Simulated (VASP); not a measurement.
OSZICAR of a VASP run on HfO2:

File OSZICAR:
```
       N       E                     dE             d eps       ncg     rms          rms(c)
DAV:   1    -0.186541194596E+03   -0.18654E+03   -0.12711E-05  2298   0.139E-02    0.107E-02
DAV:   2    -0.186541194272E+03    0.32387E-06   -0.10654E-06  1449   0.620E-03    0.659E-03
DAV:   3    -0.186541194275E+03   -0.32851E-08   -0.16304E-06  1465   0.690E-03    0.273E-03
DAV:   4    -0.186541194223E+03    0.51805E-07   -0.47365E-07  1201   0.371E-03
   1 F= -.18654119E+03 E0= -.18654119E+03  d E =-.239917E-15
```

Which electronic solver shows in the log?

It is blocked Davidson (ALGO = Normal, or the opening steps of other solvers). The INCAR had ALGO = Normal.

Can the final energy be trusted as converged?

Self-consistency was reached. It stopped with EDIFF = 1E-6, NELM = 100 (PBEsol GGA, plane waves, VASP's PBE PAW potentials (set 64)).

The cell is a thin slab with vacuum, built from HfO2 (fluorite, the high-temperature cubic form, which is unstable at 0 K; the monoclinic form is the stable one): (110) face.
